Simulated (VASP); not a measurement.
BIr:

```xyz
2
Lattice="2.7359 0.0000 0.0000 0.0000 2.7359 0.0000 0.0000 0.0000 2.7359" Properties=species:S:1:pos:R:3 pbc="T T T"
B     1.3680    1.3680    1.3680
Ir    0.0000    0.0000    0.0000
```

The cell was built by a generator and needn't be a form met in nature.

```yaml
Program: VASP 6.6.1
Task: single point
Functional: PBE
Potentials_or_basis: VASP PAW PBE potentials, release 64 (B, Ir)
Cutoff: 520 eV
k_mesh: 10 × 10 × 10
Occupations: fermi-dirac, width 0.05 eV
Spin: no spin polarisation
```

On this cell: pressure 1.0 GPa; largest force zero by symmetry; band gap on the k mesh none (metal or under the smearing width).

The same run follows on a disturbed copy (atoms moved at random, drawn with an rms of 0.05 Å):

```xyz
2
Lattice="2.7359 0.0000 0.0000 0.0000 2.7359 0.0000 0.0000 0.0000 2.7359" Properties=species:S:1:pos:R:3 pbc="T T T"
B     1.3780    1.3961    1.3430
Ir   -0.0245    0.0327   -0.0483
```

What does the disturbed cell give?

The energy (extrapolated to zero smearing) moves by -1.0 meV/atom; pressure 1.1 GPa; largest force 0.094 eV/Å; band gap on the k mesh none (metal or under the smearing width).

Forces on the atoms (eV/Å):
```
B    0.078 -0.010  0.052
Ir  -0.078  0.010 -0.052
```

Stress tensor (GPa, compression positive):
```
 1.14 -0.04  0.23
-0.04  1.13 -0.03
 0.23 -0.03  1.13
```

The energy falls, though the first cell shows no forces: that form is unstable against this distortion, unless noise or another electronic state is at work.

Of two timed runs behind this (PBE single point; inputs of 2 atoms), the shorter took 8.2 s of wall time and the longer 53 s, on one MPI rank of Intel Xeon Platinum 8488C (Sapphire Rapids). Launch command: `mpirun -np 1 vasp_std > vasp.out`. The hosts were shared with other jobs.
